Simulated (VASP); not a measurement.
Level of theory: PBEsol GGA, VASP's PBE PAW potentials (set 64) (plane waves; VASP 6.6.1).

Input for VASP

File POSCAR:
```
InSb
1
   -0.0000000000     2.8492631023     2.8492631023
    2.8492631023    -0.0000000000     2.8492631023
    2.8492631023     2.8492631023     0.0000000000
In Sb
1 1
Direct
  0.0000000000   0.0000000000   0.0000000000
  0.2500000000   0.2500000000   0.2500000000
```

### KPOINTS
```
Automatic mesh
0
Gamma
8 8 8
0 0 0
```

### INCAR
```
ALGO=Normal
EDIFF=1E-6
EDIFFG=-0.02
ENCUT=500
GGA=PS
IBRION=2
ISIF=3
ISMEAR=0
LASPH=.TRUE.
LCHARG=.FALSE.
LMAXMIX=4
LREAL=.FALSE.
LWAVE=.FALSE.
NELM=100
NSW=40
PREC=Accurate
PSTRESS=450
SIGMA=0.05
SYSTEM=InSb
```

POTCAR, in this order: In_d Sb (PBE.64 set). Program: vasp_std.

The run wrote:

**OUTCAR**
```
 ion  position               nearest neighbor table
   1  0.000  0.000  0.000-   2 2.47   2 2.47   2 2.47   2 2.47
   2  0.250  0.250  0.250-   1 2.47   1 2.47   1 2.47   1 2.47
  LATTYP: Found a face centered cubic cell.
 ALAT       =     5.6985262046
 Subroutine PRICEL returns:
 Original cell was already a primitive cell.
 Subroutine GETGRP returns: Found 24 space group operations
The static configuration has the point symmetry T_d .
The dynamic configuration has the point symmetry T_d .
 Subroutine INISYM returns: Found 24 space group operations
 Subroutine IBZKPT returns following result:
 Found     29 irreducible k-points:

 Following reciprocal coordinates:
            Coordinates               Weight
  0.000000  0.000000  0.000000      1.000000
  0.125000  0.000000  0.000000      8.000000
  0.250000  0.000000  0.000000      8.000000
  0.375000  0.000000  0.000000      8.000000
  0.500000  0.000000  0.000000      4.000000
  0.125000  0.125000  0.000000      6.000000
  0.250000  0.125000  0.000000     24.000000
  0.375000  0.125000  0.000000     24.000000
  0.500000  0.125000  0.000000     24.000000
 -0.375000  0.125000  0.000000     24.000000
 -0.250000  0.125000  0.000000     24.000000
 -0.125000  0.125000  0.000000     12.000000
  0.250000  0.250000  0.000000      6.000000
  0.375000  0.250000  0.000000     24.000000
  0.500000  0.250000  0.000000     24.000000
 -0.375000  0.250000  0.000000     24.000000
 -0.250000  0.250000  0.000000     12.000000
  0.375000  0.375000  0.000000      6.000000
  0.500000  0.375000  0.000000     24.000000
 -0.375000  0.375000  0.000000     12.000000
  0.500000  0.500000  0.000000      3.000000
  0.375000  0.250000  0.125000     24.000000
  0.500000  0.250000  0.125000     48.000000
 -0.375000  0.250000  0.125000     24.000000
  0.500000  0.375000  0.125000     24.000000
 -0.375000  0.375000  0.125000     48.000000
 -0.250000  0.375000  0.125000     24.000000
 -0.375000  0.500000  0.125000     12.000000
 -0.250000  0.500000  0.250000      6.000000
   k-points           NKPTS =     29   k-points in BZ     NKDIM =     29   number of bands    NBANDS=     13
   number of dos      NEDOS =    301   number of ions     NIONS =      2
   total plane-waves  NPLWV =  27000
   dimension x,y,z NGX =    30 NGY =   30 NGZ =   30
   dimension x,y,z NGXF=    60 NGYF=   60 NGZF=   60
   ions per type =               1   1
   PREC   = accura    normal or accurate (medium, high low for compatibility)
   ISTART =      0    job   : 0-new  1-cont  2-samecut
   ICHARG =      2    charge: 1-file 2-atom 10-const
   ISPIN  =      1    spin polarized calculation?
   LNONCOLLINEAR =      F non collinear calculations
   LSORBIT =      F    spin-orbit coupling
   INIWAV =      1    electr: 0-lowe 1-rand  2-diag
   ENCUT  =  500.0 eV  36.75 Ry    6.06 a.u.   7.35  7.35  7.35*2*pi/ulx,y,z
   NELM   =    100;   NELMIN=  2; NELMDL= -5     # of ELM steps
   EDIFF  = 0.1E-05   stopping-criterion for ELM
   LREAL  =      F    real-space projection
   NLSPLINE    = F    spline interpolate recip. space projectors
   LMAXMIX     =    4 max onsite mixed and CHGCAR
   VOSKOWN=      0    Vosko Wilk Nusair interpolation
   EDIFFG = -.2E-01   stopping-criterion for IOM
   NSW    =     40    number of steps for IOM
   NBLOCK =      1;   KBLOCK =     40    inner block; outer block
   IBRION =      2    ionic relax: 0-MD 1-quasi-New 2-CG
   NFREE  =      1    steps in history (QN), initial steepest desc. (CG)
   ISIF   =      3    stress and relaxation
   ISYM   =      2    0-nonsym 1-usesym 2-fastsym
   TEIN   =    0.0    initial temperature
   TEBEG  =    0.0;   TEEND  =   0.0 temperature during run
   SMASS  =  -3.00    Nose mass-parameter (am)
...
```

**OSZICAR**
```
       N       E                     dE             d eps       ncg     rms          rms(c)
DAV:   1     0.117839541903E+03    0.11784E+03   -0.82849E+03   759   0.154E+03
DAV:   2     0.149186919651E+01   -0.11635E+03   -0.11367E+03   789   0.336E+02
DAV:   3    -0.559846260771E+01   -0.70903E+01   -0.70531E+01   964   0.895E+01
DAV:   4    -0.577871921418E+01   -0.18026E+00   -0.18019E+00   920   0.155E+01
DAV:   5    -0.578743829521E+01   -0.87191E-02   -0.87189E-02  1057   0.299E+00    0.766E+00
DAV:   6    -0.555190096457E+01    0.23554E+00   -0.26478E-01   996   0.128E+01    0.421E+00
DAV:   7    -0.548186842281E+01    0.70033E-01   -0.16765E-01   961   0.609E+00    0.108E+00
DAV:   8    -0.548000471043E+01    0.18637E-02   -0.15271E-02  1023   0.199E+00    0.612E-01
DAV:   9    -0.548013799726E+01   -0.13329E-03   -0.99664E-04   850   0.268E-01    0.132E-01
DAV:  10    -0.548014214934E+01   -0.41521E-05   -0.73165E-05  1129   0.153E-01    0.635E-02
DAV:  11    -0.548014896594E+01   -0.68166E-05   -0.22216E-05   854   0.714E-02    0.280E-02
DAV:  12    -0.548014934112E+01   -0.37518E-06   -0.75385E-07   572   0.136E-02
   1 F= 0.75134535E+01 E0= 0.75134536E+01  d E =0.751345E+01
```

**OUTCAR**
```
------------------------ aborting loop because EDIFF is reached ----------------------------------------
  FORCE on cell =-STRESS in cart. coord.  units (eV):
  Direction    XX          YY          ZZ          XY          YZ          ZX
  --------------------------------------------------------------------------------------
  Total       13.0067101     13.0067101     13.0067101      0.0000000      0.0000000      0.0000000
  in kB      450.4539335    450.4539335    450.4539335      0.0000000      0.0000000      0.0000000
  external PRESSURE =       0.4539335 kB  Pullay stress =     450.0000000 kB
  volume of cell :       46.26
      direct lattice vectors                 reciprocal lattice vectors
     0.000000000  2.849263102  2.849263102    -0.175483970  0.175483970  0.175483970
     2.849263102  0.000000000  2.849263102     0.175483970 -0.175483970  0.175483970
     2.849263102  2.849263102  0.000000000     0.175483970  0.175483970 -0.175483970
  FREE ENERGIE OF THE ION-ELECTRON SYSTEM (eV)
  ---------------------------------------------------
  free  energy   TOTEN  =        -5.4801493411 eV

  energy  without entropy=       -5.4801492877  energy(sigma->0) =       -5.48014931
  enthalpy is  TOTEN    =         7.5134535324 eV   P V=       12.9936028735

 reached required accuracy - stopping structural energy minimisation
```
(Selected blocks of OUTCAR.)

File OUTCAR:
```
 val. band max:       10.1580441227   @ k =   0.0000   0.0000   0.0000

 cond. band min:      10.4545787724   @ k =   0.5000   0.5000   0.0000


 Fermi energy:        10.3058621923

 k-point     1 :       0.0000    0.0000    0.0000
  band No.  band energies     occupation
      1      -5.9811      2.00000
      2      -5.9811      2.00000
      3      -5.9811      2.00000
      4      -5.7142      2.00000
      5      -5.7142      2.00000
      6      -3.8856      2.00000
      7      10.1580      1.99997
      8      10.1580      1.99997
      9      10.1580      1.99997
     10      12.1564      0.00000
     11      12.7908      0.00000
     12      12.7908      0.00000
     13      12.7908      0.00000

 k-point     2 :       0.1250    0.0000    0.0000
  band No.  band energies     occupation
      1      -6.0180      2.00000
      2      -5.9691      2.00000
      3      -5.9691      2.00000
      4      -5.7162      2.00000
      5      -5.7162      2.00000
      6      -3.6394      2.00000
      7       8.0947      2.00000
      8       9.7202      2.00000
      9       9.7202      2.00000
     10      12.1810      0.00000
     11      13.3001      0.00000
     12      13.3001      0.00000
     13      14.1245      0.00000

 k-point     3 :       0.2500    0.0000    0.0000
  band No.  band energies     occupation
      1      -6.0963      2.00000
      2      -5.9429      2.00000
      3      -5.9429      2.00000
      4      -5.7181      2.00000
      5      -5.7181      2.00000
      6      -2.9409      2.00000
      7       5.3844      2.00000
      8       9.0160      2.00000
      9       9.0160      2.00000
     10      11.7422      0.00000
     11      13.8704      0.00000
     12      13.8704      0.00000
     13      15.8254      0.00000

 k-point     4 :       0.3750    0.0000    0.0000
  band No.  band energies     occupation
      1      -6.1646      2.00000
      2      -5.9217      2.00000
      3      -5.9217      2.00000
...
```

Unless said otherwise, spin-orbit coupling is left out, though it shifts the bands of the heavy elements here.

The structure was generated: InSb was put into the zinc blende type (F-43m), which need not be its known phase. It was relaxed first under an external pressure of 45 GPa.
